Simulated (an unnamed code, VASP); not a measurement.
**Two plane-wave programs on CuF**

File INCAR:

```
PREC = Accurate ; ENCUT = 600
EDIFF = 1E-7 ; ISMEAR = 0
SIGMA = 0.1 ; LREAL = False
LASPH = True ; NELM = 100
ALGO = Normal ; ISIF = 3
LWAVE = False ; LCHARG = False
GGA = PE ; IBRION = 2
NSW = 100 ; EDIFFG = -0.05
```

Contents of KPOINTS:

```
regular mesh
0
Gamma
  9 9 4
```

The input POSCAR:

```
CuF
1.0
    3.0087390000      0.0000000000      0.0000000000
   -1.5043700000      2.6056450000      0.0000000000
    0.0000000000      0.0000000000      4.9132510000
Cu F
2 2
Direct
    0.0000000000      0.0000000000      0.0000000000
    0.3333333300      0.6666666700      0.5000000000
    0.0000000000      0.0000000000      0.3750000000
    0.3333333300      0.6666666700      0.8750000000
```

Input for the unnamed code:

```yaml
crystal:
  lattice:
    - [3.008739, 0.0, 0.0]
    - [-1.50437, 2.605645, 0.0]
    - [0.0, 0.0, 4.913251]
  atoms:
    - { symbol: Cu, position: [0.0, 0.0, 0.0] }
    - { symbol: F, position: [0.0, 0.0, 0.375] }
    - { symbol: Cu, position: [0.33333333, 0.66666667, 0.5] }
    - { symbol: F, position: [0.33333333, 0.66666667, 0.875] }
basis:
  ecutwfc: 420
kpoints:
  mp_grid: { grid: [9, 9, 4] }
hamiltonian:
  xc: pbe
scf:
  occupations: { method: gaussian, width: 0.1 }
output:
  forces: true
  stress: true
  eigenvalues: true
relax:
  adjacent_minimum: "off"
  f_tol: 0.05
  max_steps: 80
  cell: { stress_tol: 0.5 }
```

The cell was built by a generator and needn't be a form met in nature.

Alike in both runs: task relaxation of cell and atoms; functional PBE; k mesh 9 × 9 × 4; occupations gaussian, width 0.1 eV; no spin polarisation.

```csv
,VASP,unnamed code
version,VASP 6.6.1,unnamed code
potentials or method,"VASP PAW PBE potentials, release 64 (Cu, F)","scalar-relativistic, plane waves, PAW"
plane-wave cutoff (eV),600,420
valence electrons in the cell,36,52
```

```tsv
	VASP	unnamed code	unnamed code less VASP
gap on the k mesh at the Fermi level, each at its own relaxed structure (eV)	none	none	-
relaxed volume (Å³/atom)	14.31	12.14	-2.170
relaxed cell length with the largest relative difference (Å)	5.637	6.800	+1.1633
energy change over the relaxation (meV/atom)	-716	-824	-108.0
```

A gap of «none» marks a metal or a gap that the smearing closes. One of these differences is far larger than is usual between the two programs; its cause wasn't traced. The two sets of potentials don't hold the same shells in valence.

Caveats: the volume moved by over 15 %; the run has no spin polarisation; semilocal functionals often make such compounds metallic where correlation or magnetic order opens a gap, which also shifts bond lengths. With open d or f shells a metallic result of PBE can be an artefact of self-interaction; +U or a hybrid may open a gap.

How long it took:

- unnamed code: 65 s of wall time on 2 threads of an Intel Xeon Platinum 8259CL (Skylake/Cascade Lake), started by `dft run input.yaml --threads 2 --pin off --max-ram 4096MiB --backend cpu --events-out ev --progress --plain --runs-dir out`.

Each run was timed once on a host shared with other jobs, which can slow it. The unnamed code's time covers its whole relaxation, of 19 steps. The unnamed code was a development build. These times show the scale of the cost.
